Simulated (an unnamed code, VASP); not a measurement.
# Au in two plane-wave programs

Wanted: the spread between two codes on one cell, functional and k mesh. The cell is taken from a series of runs on this material, whose earlier steps may have relaxed, scaled, displaced or heated it; both programs get it as it stands.

Program: the unnamed code. Level of theory: plane waves, with VASP 6.6.1 beside it; LDA. Results are calculated unless marked as measured.

## Step 1: Set-up

The cell holds 5 atoms: 5 Au. Its edges and angles: a = 2.752 Å, b = 2.752 Å, c = 40.120 Å, α = 90.0°, β = 90.0°, γ = 90.0°. It derives from Au. Vacuum lies along c.

## Step 2: unnamed code: zone-centre phonons, LDA

The unnamed code runs on its PAW soft_1 files.

Second derivatives magnify differences that forces hide, and they need a tight electronic threshold.

input.yaml reads:

```yaml
crystal:
  lattice:
    - [1.9457627073, 1.9457627073, 0.0]
    - [-1.9457627073, 1.9457627073, 0.0]
    - [0.0, 0.0, 40.12003088]
  atoms:
    - { symbol: Au, position: [0.0, 0.0, 0.1569837745] }
    - { symbol: Au, position: [0.5, 0.5, 0.2099331493] }
    - { symbol: Au, position: [0.0, 0.0, 0.2637086704] }
    - { symbol: Au, position: [0.5, 0.5, 0.3174841915] }
    - { symbol: Au, position: [0.0, 0.0, 0.3704335663] }
  periodic: [true, true, false]
kpoints:
  mp_grid: { grid: [12, 12, 1] }
hamiltonian:
  xc: lda
  pseudopotentials: { kind: paw, paw: { folder: soft_1 }, xc_functional: pbe }
scf:
  occupations: { method: methfessel_paxton, width: 0.2 }
output:
  eigenvalues: true
phonons:
  method: dfpt
```

Run with:

```
$ dft run input.yaml --threads 4 --pin off --max-ram 16384MiB --backend cpu --events-out ev --progress --plain --runs-dir out
```

Numbers of over 12 decimals in the logs are rounded to 6 here.

The program printed:

```text
Warning: crystal.symmetry: narrowed to the stabiliser of the run's FFT grids — unitary ops 16 → 8. A phonons.method: dfpt run fills in the rows of the dynamical matrix that it does not solve by its symmetry operations, which is exact only for operations that map its FFT grids onto themselves: filled in by any other, the frequencies could depend on the order in which like atoms are typed, or, by more than the grids' own error, on where the crystal sits among the grids' points. Excluded: 8 operations. The run can therefore solve more perturbations, solve them on more k-points, or both, and cost more. [rest of the remark cut]
Engine: dft, aarch64-unknown-linux-gnu
Pseudopotentials: kind: paw
Pseudopotential: Au, paw, valence charge 19, recommended cutoff 420 eV (normal), soft_1/Au.paw
Functional definition: SPW92
  exchange = slater_x
  correlation = pw_c
Crystal: 5 atoms, lattice volume = 303.788 Å³
Basis set: ecut = 420 eV, 6043 PW (Γ), exchange–correlation on 40×40×540 points (8 copies of the dense FFT grid, shifted against one another)
Bands: 57, of which v1, the nominal top of the filled ones, is band 48 counted from 1 (47 counted from 0)
Symmetry: 16 space group operations
k-points: 43 of 144 (irreducible under 2 space group operations, time reversal used)
Non-local potential: Au, projectors of the file, l = 0: 3, l = 1: 2, l = 2: 2, l = 3: 1
PAW form: soft (Blöchl's): semilocal exchange-correlation on the pseudo side does not see the compensation charge
PAW frozen core: Au, regenerated for the run's functional, and the local potential with it (the file was generated under x = pbe(κ = 0.804, μ = 0.219515), c = pbe(β = 0.066725))
PAW one-centre angular grid: Au, 590 points (default); XC on 64 Gauss nodes
Initial density: superposition of atomic densities (neutral atoms: chi_scale 0, normalization atom)
Initial wavefunctions: pseudopotential atomic-orbital guess
Functional: x = slater, c = lda
SCF iter   1: F=—  HF=-64332.442778 eV  |F-HF|=—  |Δ(HF+E_count)|=         —  Δρ=4.11e-2  dr2=6.49e0  ethr=3.10e-3  ⟨swp⟩=20.5  Hψ=18946  notcnv=0  defer=8
preconditioner: auto → LDOS  [metal: Δε(μ)=0.057 eV  Ē_g=8.874 eV  σ=0.200 eV  W_gap=0.23  n_scr=28 (ndim 8)  ℏωp=15.8 eV  f_vac=0.697  D(μ)=1.63/eV (n_scr^D=12)  β→1.0]
SCF iter   2: F=—  HF=-64332.570364 eV  |F-HF|=—  |Δ(HF+E_count)|=   1.28e-1  S|Δr|=    0.00e0  Δρ=4.34e-2  dr2=5.45e0  ethr=3.10e-3  ⟨swp⟩=3.8  Hψ=6868  notcnv=0  defer=132
SCF iter   3: F=—  HF=-64330.664353 eV  |F-HF|=—  |Δ(HF+E_count)|=    1.91e0  S|Δr|=    0.00e0  Δρ=2.55e-3  dr2=1.51e-2  ethr=3.10e-3  ⟨swp⟩=3.1  Hψ=6154  notcnv=0  defer=132
SCF iter   4: F=—  HF=-64330.691314 eV  |F-HF|=—  |Δ(HF+E_count)|=   2.70e-2  S|Δr|=    0.00e0  Δρ=2.01e-3  dr2=9.22e-3  ethr=1.59e-5  ⟨swp⟩=3.9  Hψ=6742  notcnv=0  defer=131
SCF iter   5: F=—  HF=-64330.688820 eV  |F-HF|=—  |Δ(HF+E_count)|=   2.49e-3  S|Δr|=    0.00e0  Δρ=9.52e-4  dr2=1.03e-3  ethr=9.71e-6  ⟨swp⟩=3.2  Hψ=4752  notcnv=0  defer=131
SCF iter   6: F=—  HF=-64330.688810 eV  |F-HF|=—  |Δ(HF+E_count)|=   1.03e-5  S|Δr|=    0.00e0  Δρ=4.12e-4  dr2=7.28e-4  ethr=1.08e-6  ⟨swp⟩=3.1  Hψ=5383  notcnv=0  defer=131
SCF iter   7: F=—  HF=-64330.688638 eV  |F-HF|=—  |Δ(HF+E_count)|=   1.72e-4  S|Δr|=    0.00e0  Δρ=2.28e-4  dr2=6.96e-5  ethr=7.67e-7  ⟨swp⟩=2.8  Hψ=4154  notcnv=0  defer=131
SCF iter   8: F=—  HF=-64330.688589 eV  |F-HF|=—  |Δ(HF+E_count)|=   4.89e-5  S|Δr|=    0.00e0  Δρ=3.99e-5  dr2=2.67e-6  ethr=7.33e-8  ⟨swp⟩=3.6  Hψ=5978  notcnv=0  defer=131
SCF iter   9: F=—  HF=-64330.688399 eV  |F-HF|=—  |Δ(HF+E_count)|=   1.90e-4  S|Δr|=    0.00e0  Δρ=2.23e-5  dr2=7.71e-7  ethr=2.82e-9  ⟨swp⟩=3.7  Hψ=6265  notcnv=0  defer=131
SCF iter  10: F=—  HF=-64330.688399 eV  |F-HF|=—  |Δ(HF+E_count)|=   1.88e-7  S|Δr|=    0.00e0  Δρ=8.88e-6  dr2=1.05e-7  ethr=8.12e-10  ⟨swp⟩=3.6  Hψ=5447  notcnv=0  defer=131
SCF iter  11: F=—  HF=-64330.688399 eV  |F-HF|=—  |Δ(HF+E_count)|=   3.13e-8  S|Δr|=    0.00e0  Δρ=2.20e-6  dr2=6.82e-9  ethr=1.10e-10  ⟨swp⟩=3.1  Hψ=5203  notcnv=0  defer=131
SCF iter  12: F=—  HF=-64330.688399 eV  |F-HF|=—  |Δ(HF+E_count)|=  8.00e-11  S|Δr|=    0.00e0  Δρ=2.62e-7  dr2=2.05e-10  ethr=7.18e-12  ⟨swp⟩=3.4  Hψ=5794  notcnv=0  defer=131
SCF iter  13: F=-64330.688399 eV  HF=-64330.688399 eV  |F-HF|=1.16e-9  |Δ(HF+E_count)|=   1.99e-9  S|Δr|=    0.00e0  Δρ=4.12e-8  dr2=2.41e-12  ethr=1.00e-12  ⟨swp⟩=34.2  Hψ=25495  notcnv=0
the search or the solves at the SCF's close seem to have found levels that the self-consistency loop had missed (the run counts 2). By its estimate they hold under 1e-12 electrons; where the run keeps them, the occupations were computed again with them
SCF 1 converged in 13 iterations: F = -64330.688399 eV  dr2 = 2.41e-12
  greatest PAW one-centre occupation: 1.001 electrons in one spin orbital (limit 2), on the Au atom at site 2 (counted from 0), in its partial waves of l = 0
DFPT response loops at Γ: preconditioner auto → none (partly filled bands, converged f_vac=0.696); β = 0.50; Broyden in place of MSR1
SCF converged after 13 iterations
Stability not checked: this state was not tested for a lower state beside it, because cold or Methfessel-Paxton smearing, or corrected tetrahedra, fill the levels in a way that the test cannot read (fill_not_monotonic; see scf.lower_state_search)
Free energy (F): -64330.688399 eV
Harris-Foulkes:  -64330.688399 eV  (|F-HF|=1.16e-9)
Internal energy: -64330.685153 eV  (E = F + TS)
E sigma→0 (E₀):  -64330.687588 eV
Entropy (-TS):   -0.003247 eV (-0.649 meV/atom)
Fermi energy:    -5.542892 eV
--- Per-component energies (eV) ---
  E_band       = -3519.555746
  E_kinetic    = 2894.127645
  E_local      = -709660.531135  (includes V_loc(G=0)·N_el)
  E_nonlocal   = 526.861071
  E_hartree    = 353018.574114
  E_xc         = -1070.869122
  E_vxc        = -1306.664040  (∫ρ·V_xc dr)
  E_paw        = -47239.881439  (= ΣΔE_a)
  E_vpaw       = -2010.505360  (= ΣTr[D̂ρ^β])
  E_aug_tail   = 0.007512  (compensation charges beyond the density's cutoff)
  E_ewald      = 337198.412473
  E_core_change = 2.613730  (= ΣΔE_core)
  E_smearing   = -0.003247  (= −TS)
  E_closure    = -0.000000  (closes the sum)
  Σ components = -64330.688399   (vs F -64330.688399, Δ=0.00e0)
--- Band table (eV; the first three rows and the last of 43) ---
  k-point 0: bands = [... 44 lower, -7.6366, -7.2659, -7.2659, -7.2440, -7.2270, -6.1639, -5.0197, -0.4287 (-0.4351°), ... 5 higher]
  k-point 1: bands = [... 44 lower, -7.4800, -7.4214, -7.3987, -7.3374, -7.2062, -5.7350, -4.4375, -0.3423 (-0.3472°), ... 5 higher]
  k-point 2: bands = [... 44 lower, -7.6205, -7.6153, -7.3922, -7.2648, -6.9140, -4.9286, -3.2415, -0.1509 (-0.1525°), ... 5 higher]
  k-point 42: bands = [... 44 lower, -6.1879, -3.2606, -3.2606, -1.4682, -1.4682, 0.5628, 0.5855, 0.5908, ... 5 higher]
  ° read free of the cell's end (the report's vacuum.weakly_bound_levels)
--- Phonons (Γ-DFPT): 10 representative perturbations + reference, on 43 of 144 k-points (Σ response iterations 51) ---
  ASR residual: 2.587e-4 → 0.000e0 eV/Å²; symmetrization residual: 2.815e-4 eV/Å²
  The last average, over the group as it would stand without the narrowing to the FFT grids, took up to 1.114e-4 eV/Å² of the zone centre's force constants
  ASR residual per site (eV/Å²): 3.81e-5 1.45e-4 1.81e-4 6.90e-5 2.59e-4
  Γ frequencies (cm⁻¹): 0.00 0.00 0.00 15.32 15.32 36.48 36.48 52.29 57.62 57.62 66.82 66.82 96.56 125.68 144.48
  non-analytic LO–TO correction: not included (Born effective charges unavailable; polar crystals: no LO–TO splitting at Γ)
```

Run time: 4.8 min. Hardware: 4 threads of Arm Neoverse V1, shared host; peak memory 2.1 GiB.

## Step 3: VASP: zone-centre phonons, LDA

The same cell, functional (in two slightly different forms), mesh and smearing now go to VASP, with its own data sets.

Lines of VASP's logs that name or quote its potential files are left out.

INCAR reads:

```
SYSTEM = Au
PREC = Accurate
ENCUT = 500
EDIFF = 1E-08
NELM = 120
ISMEAR = 1
SIGMA = 0.2
LREAL = .FALSE.
ALGO = Normal
GGA = PW92
NBANDS = 34
LASPH = .TRUE.
LORBIT = 11
LWAVE = .FALSE.
LCHARG = .FALSE.
ISIF = 2
IBRION = 8
GGA_COMPAT = .FALSE.
NELMDL = -8
KPAR = 2
```

POSCAR reads:

```
Au
1.0
    1.9457627073      1.9457627073      0.0000000000
   -1.9457627073      1.9457627073      0.0000000000
    0.0000000000      0.0000000000     40.1200308800
Au
5
Direct
    0.0000000000      0.0000000000      0.1569837745
    0.5000000000      0.5000000000      0.2099331493
    0.0000000000      0.0000000000      0.2637086704
    0.5000000000      0.5000000000      0.3174841915
    0.0000000000      0.0000000000      0.3704335663
```

KPOINTS reads:

```
Automatic mesh
0
Gamma
12 12 1
0 0 0
```

PAW data sets: Au (LDA family, release 64).

Run with:

```
$ mpirun -np 2 vasp_std
```

The program printed:

```text
[banner, memory and clock lines left out]
running    2 mpi-ranks, on    1 nodes
 distrk:  each k-point on    1 cores,    2 groups
 distr:  one band on    1 cores,    1 groups

 POSCAR found type information on POSCAR Au
 POSCAR found :  1 types and       5 ions
|                                                                             |
|               ----> ADVICE to this user running VASP <----                  |
|                                                                             |
|     You enforced a specific xc type in the INCAR file but a different       |
|     [... a line on the potential file left out ...]
|     I HOPE YOU KNOW WHAT YOU ARE DOING!                                     |
|                                                                             |

 LDA part: xc-table for (Slater(with rela. corr.)+PW92), standard interpolation
 POSCAR, INCAR and KPOINTS ok, starting setup
 FFT: planning ... GRIDC
 FFT: planning ... GRID_SOFT
 FFT: planning ... GRID
 WAVECAR not read
 entering main loop
       N       E                     dE             d eps       ncg     rms          rms(c)
DAV:   1     0.385676752970E+03    0.38568E+03   -0.22545E+04  1928   0.127E+03
DAV:   2    -0.764583556768E+00   -0.38644E+03   -0.36893E+03  2458   0.267E+02
DAV:   3    -0.221447510150E+02   -0.21380E+02   -0.20372E+02  2226   0.601E+01
DAV:   4    -0.225813876379E+02   -0.43664E+00   -0.43491E+00  2392   0.887E+00
DAV:   5    -0.225892975519E+02   -0.79099E-02   -0.79080E-02  2312   0.116E+00
DAV:   6    -0.225895286717E+02   -0.23112E-03   -0.23110E-03  2446   0.187E-01
DAV:   7    -0.225895379741E+02   -0.93025E-05   -0.93024E-05  2342   0.339E-02
DAV:   8    -0.225895384313E+02   -0.45713E-06   -0.45714E-06  2364   0.669E-03    0.216E+01
DAV:   9    -0.211062616346E+02    0.14833E+01   -0.52194E+00  2086   0.160E+01    0.144E+01
DAV:  10    -0.211706768810E+02   -0.64415E-01   -0.27853E+00  2024   0.158E+01    0.409E+00
DAV:  11    -0.209800754036E+02    0.19060E+00   -0.18488E+00  1988   0.158E+01    0.198E+00
DAV:  12    -0.209574027420E+02    0.22673E-01   -0.14657E-01  2126   0.345E+00    0.348E-01
DAV:  13    -0.209563280350E+02    0.10747E-02   -0.12867E-02  2282   0.902E-01    0.136E-01
DAV:  14    -0.209563868311E+02   -0.58796E-04   -0.50743E-04  2268   0.142E-01    0.997E-02
[...]
DAV:  21    -0.209566869074E+02   -0.40013E-05   -0.36126E-07  2138   0.260E-03    0.483E-04
DAV:  22    -0.209566899465E+02   -0.30391E-05   -0.14907E-07  1702   0.904E-04    0.430E-04
DAV:  23    -0.209566911178E+02   -0.11713E-05   -0.51020E-08  1496   0.677E-04    0.369E-04
DAV:  24    -0.209566915045E+02   -0.38667E-06   -0.11450E-08  1426   0.360E-04    0.808E-05
DAV:  25    -0.209566916372E+02   -0.13275E-06   -0.14977E-09  1332   0.143E-04    0.597E-05
DAV:  26    -0.209566916893E+02   -0.52065E-07   -0.57833E-10  1198   0.906E-05    0.159E-05
DAV:  27    -0.209566917080E+02   -0.18704E-07   -0.21332E-10  1254   0.732E-05    0.296E-05
DAV:  28    -0.209566917091E+02   -0.10959E-08   -0.13736E-10  1198   0.558E-05
   1 F= -.20956692E+02 E0= -.20955602E+02  d E =-.327032E-02
 Linear response reoptimize wavefunctions to high precision
DAV:   1    -0.209566917092E+02   -0.58208E-10    0.35259E-11  1300   0.295E-05
 Linear response DOF=           6
 Linear response progress:
  Degree of freedom:   1/  6
       N       E                     dE             d eps       ncg     rms          rms(c)
RMM:   1    -0.273089046874E+00   -0.27309E+00   -0.23295E-01  4699   0.277E+00
RMM:   2    -0.271987211612E+00    0.11018E-02   -0.27451E-03  4418   0.297E-01    0.856E-02
RMM:   3    -0.271534605005E+00    0.45261E-03   -0.24085E-04  4416   0.746E-02    0.458E-02
RMM:   4    -0.271248403374E+00    0.28620E-03   -0.32036E-04  4559   0.753E-02    0.127E-02
RMM:   5    -0.271233675887E+00    0.14727E-04   -0.16442E-05  4650   0.202E-02    0.622E-03
RMM:   6    -0.271203563863E+00    0.30112E-04   -0.35535E-06  4767   0.719E-03    0.681E-03
RMM:   7    -0.271183577724E+00    0.19986E-04   -0.14591E-06  4764   0.523E-03    0.590E-04
RMM:   8    -0.271180308240E+00    0.32695E-05   -0.14441E-08  4768   0.864E-04    0.293E-04
RMM:   9    -0.271177876607E+00    0.24316E-05   -0.12841E-08  4771   0.334E-04    0.650E-05
RMM:  10    -0.271177159684E+00    0.71692E-06   -0.26154E-09  4829   0.782E-05    0.220E-05
RMM:  11    -0.271176971916E+00    0.18777E-06   -0.35325E-09  4845   0.438E-05    0.700E-06
RMM:  12    -0.271176976794E+00   -0.48779E-08   -0.12294E-08  4911   0.289E-05    0.295E-06
 first order change of Fermi-energy  -0.35242E-03
 force on displaced ion       1 direction 1 :  -0.923   0.000  -0.001
 Linear response progress:
  Degree of freedom:   2/  6
       N       E                     dE             d eps       ncg     rms          rms(c)
RMM:   1    -0.355538670096E+00   -0.35554E+00   -0.25040E-01  3124   0.287E+00
RMM:   2    -0.352643780716E+00    0.28949E-02   -0.35478E-03  2886   0.333E-01    0.214E-01
RMM:   3    -0.352584609876E+00    0.59171E-04   -0.47439E-04  2956   0.991E-02    0.173E-01
RMM:   4    -0.353370621352E+00   -0.78601E-03   -0.93668E-04  3158   0.117E-01    0.100E-01
RMM:   5    -0.352715097361E+00    0.65552E-03   -0.62852E-04  3154   0.917E-02    0.321E-02
RMM:   6    -0.352604724054E+00    0.11037E-03   -0.37426E-05  2988   0.258E-02    0.714E-03
[...]
RMM:   2    -0.272072730146E+00    0.38035E-02   -0.26592E-03  4410   0.300E-01    0.885E-02
RMM:   3    -0.271635010846E+00    0.43772E-03   -0.31494E-04  4461   0.813E-02    0.449E-02
RMM:   4    -0.271411477310E+00    0.22353E-03   -0.28865E-04  4592   0.734E-02    0.125E-02
RMM:   5    -0.271373475914E+00    0.38001E-04   -0.16855E-05  4646   0.203E-02    0.498E-03
RMM:   6    -0.271355424803E+00    0.18051E-04   -0.28615E-06  4756   0.652E-03    0.440E-03
RMM:   7    -0.271345522928E+00    0.99019E-05   -0.86525E-07  4767   0.443E-03    0.722E-04
RMM:   8    -0.271339486008E+00    0.60369E-05   -0.37194E-08  4787   0.880E-04    0.322E-04
RMM:   9    -0.271336504356E+00    0.29817E-05   -0.12665E-08  4771   0.334E-04    0.891E-05
RMM:  10    -0.271335818296E+00    0.68606E-06   -0.76185E-09  4837   0.117E-04    0.265E-05
RMM:  11    -0.271335589711E+00    0.22859E-06   -0.27064E-08  4889   0.532E-05    0.985E-06
RMM:  12    -0.271335538107E+00    0.51604E-07   -0.63103E-08  4943   0.312E-05    0.516E-06
RMM:  13    -0.271335556909E+00   -0.18802E-07   -0.28450E-08  4809   0.267E-05    0.222E-06
RMM:  14    -0.271335571517E+00   -0.14608E-07   -0.13019E-08  4434   0.259E-05    0.435E-07
RMM:  15    -0.271335572352E+00   -0.83538E-09   -0.63800E-09  3217   0.249E-05    0.368E-07
 first order change of Fermi-energy   0.45001E-03
 force on displaced ion       2 direction 1 :  -1.810   0.000  -0.000
 Linear response progress:
  Degree of freedom:   4/  6
       N       E                     dE             d eps       ncg     rms          rms(c)
RMM:   1    -0.358749152204E+00   -0.35875E+00   -0.27419E-01  3169   0.296E+00
RMM:   2    -0.350630565499E+00    0.81186E-02   -0.35088E-03  2872   0.328E-01    0.205E-01
RMM:   3    -0.350479943914E+00    0.15062E-03   -0.82172E-04  2999   0.116E-01    0.177E-01
RMM:   4    -0.350825074291E+00   -0.34513E-03   -0.52461E-04  3136   0.844E-02    0.993E-02
RMM:   5    -0.350469171103E+00    0.35590E-03   -0.57919E-04  3150   0.937E-02    0.483E-02
RMM:   6    -0.350374791159E+00    0.94380E-04   -0.80380E-05  3032   0.382E-02    0.101E-02
RMM:   7    -0.350362822762E+00    0.11968E-04   -0.49818E-06  2988   0.101E-02    0.629E-03
RMM:   8    -0.350349439506E+00    0.13383E-04   -0.10167E-06  3032   0.455E-03    0.131E-03
RMM:   9    -0.350343372941E+00    0.60666E-05   -0.98282E-08  3096   0.142E-03    0.252E-04
RMM:  10    -0.350341385994E+00    0.19869E-05   -0.13743E-08  3117   0.351E-04    0.105E-04
RMM:  11    -0.350340534906E+00    0.85109E-06   -0.33821E-08  3148   0.166E-04    0.554E-05
RMM:  12    -0.350340627264E+00   -0.92358E-07   -0.15688E-07  3189   0.919E-05    0.289E-05
RMM:  13    -0.350340602446E+00    0.24818E-07   -0.21011E-07  3300   0.116E-04    0.208E-05
RMM:  14    -0.350340643515E+00   -0.41069E-07   -0.32546E-07  3340   0.934E-05    0.101E-05
RMM:  15    -0.350340647031E+00   -0.35154E-08   -0.23573E-07  3286   0.508E-05    0.586E-06
RMM:  16    -0.350340656874E+00   -0.98439E-08   -0.92636E-08  3297   0.378E-05    0.320E-06
 first order change of Fermi-energy  -0.21975E+00
 force on displaced ion       2 direction 3 :  -0.000  -0.000  -8.754
 Linear response progress:
  Degree of freedom:   5/  6
       N       E                     dE             d eps       ncg     rms          rms(c)
RMM:   1    -0.274718941252E+00   -0.27472E+00   -0.24337E-01  4891   0.268E+00
RMM:   2    -0.271928242063E+00    0.27907E-02   -0.24569E-03  4417   0.275E-01    0.890E-02
RMM:   3    -0.271472331594E+00    0.45591E-03   -0.33567E-04  4407   0.779E-02    0.443E-02
RMM:   4    -0.271243928584E+00    0.22840E-03   -0.28897E-04  4534   0.679E-02    0.122E-02
RMM:   5    -0.271200599042E+00    0.43330E-04   -0.14349E-05  4553   0.178E-02    0.371E-03
RMM:   6    -0.271179334531E+00    0.21265E-04   -0.26233E-06  4568   0.657E-03    0.666E-04
RMM:   7    -0.271174919537E+00    0.44150E-05   -0.73224E-08  4772   0.129E-03    0.537E-04
RMM:   8    -0.271169810263E+00    0.51093E-05   -0.19312E-08  4719   0.448E-04    0.168E-04
RMM:   9    -0.271168514176E+00    0.12961E-05   -0.73131E-09  4681   0.240E-04    0.292E-05
RMM:  10    -0.271168159600E+00    0.35458E-06   -0.61331E-09  4798   0.654E-05    0.833E-06
RMM:  11    -0.271168133782E+00    0.25818E-07   -0.20967E-08  4854   0.263E-05    0.683E-06
RMM:  12    -0.271168137171E+00   -0.33893E-08   -0.36406E-08  4640   0.225E-05    0.306E-06
 first order change of Fermi-energy   0.55292E-03
 force on displaced ion       3 direction 1 :  -1.467   0.000   0.000
 Linear response progress:
  Degree of freedom:   6/  6
       N       E                     dE             d eps       ncg     rms          rms(c)
RMM:   1    -0.356402824646E+00   -0.35640E+00   -0.24440E-01  3365   0.278E+00
RMM:   2    -0.350647897201E+00    0.57549E-02   -0.33728E-03  2892   0.304E-01    0.204E-01
RMM:   3    -0.350441478337E+00    0.20642E-03   -0.63871E-04  2921   0.100E-01    0.163E-01
RMM:   4    -0.351395677267E+00   -0.95420E-03   -0.58628E-04  3155   0.902E-02    0.110E-01
RMM:   5    -0.350484942675E+00    0.91073E-03   -0.81441E-04  3169   0.106E-01    0.346E-02
RMM:   6    -0.350422223245E+00    0.62719E-04   -0.47696E-05  2996   0.317E-02    0.137E-02
RMM:   7    -0.350403621138E+00    0.18602E-04   -0.54062E-06  2975   0.943E-03    0.460E-03
RMM:   8    -0.350392604382E+00    0.11017E-04   -0.72868E-07  3044   0.388E-03    0.771E-04
RMM:   9    -0.350388211104E+00    0.43933E-05   -0.13594E-07  3039   0.126E-03    0.206E-04
RMM:  10    -0.350387020636E+00    0.11905E-05   -0.93736E-08  3075   0.334E-04    0.900E-05
RMM:  11    -0.350386933649E+00    0.86987E-07   -0.15354E-07  3091   0.131E-04    0.394E-05
RMM:  12    -0.350387006305E+00   -0.72656E-07   -0.49434E-07  3132   0.101E-04    0.286E-05
RMM:  13    -0.350387139557E+00   -0.13325E-06   -0.68876E-07  3246   0.761E-05    0.189E-05
RMM:  14    -0.350387185207E+00   -0.45650E-07   -0.34727E-07  3260   0.701E-05    0.136E-05
RMM:  15    -0.350387110603E+00    0.74603E-07   -0.38300E-07  3231   0.421E-05    0.461E-06
RMM:  16    -0.350387075311E+00    0.35293E-07   -0.15756E-07  3238   0.317E-05    0.284E-06
RMM:  17    -0.350387063877E+00    0.11434E-07   -0.16188E-07  3049   0.246E-05    0.222E-06
RMM:  18    -0.350387076805E+00   -0.12927E-07   -0.52158E-08  2984   0.251E-05    0.716E-07
RMM:  19    -0.350387082535E+00   -0.57308E-08   -0.35239E-08  2829   0.212E-05    0.508E-07
 first order change of Fermi-energy   0.21291E-03
 force on displaced ion       3 direction 3 :  -0.000  -0.000  -8.723
 Linear response finished
```

[end of part 1 of 2]

[Lines on the potential files, build, host, timing and source positions are cut from VASP's logs without a mark.]

[Logs are printed without paths, hosts, clocks, repeated set-up lines and the standing remarks that a program may print on its own settings, such as how far it seeks lower states.]

[Hosts, paths, dates, database ids (printed as entryN), source tags and the programs' standing remarks are cut or masked in the printed files.]

[VASP runs that did not converge can be left out without a line of their own.]
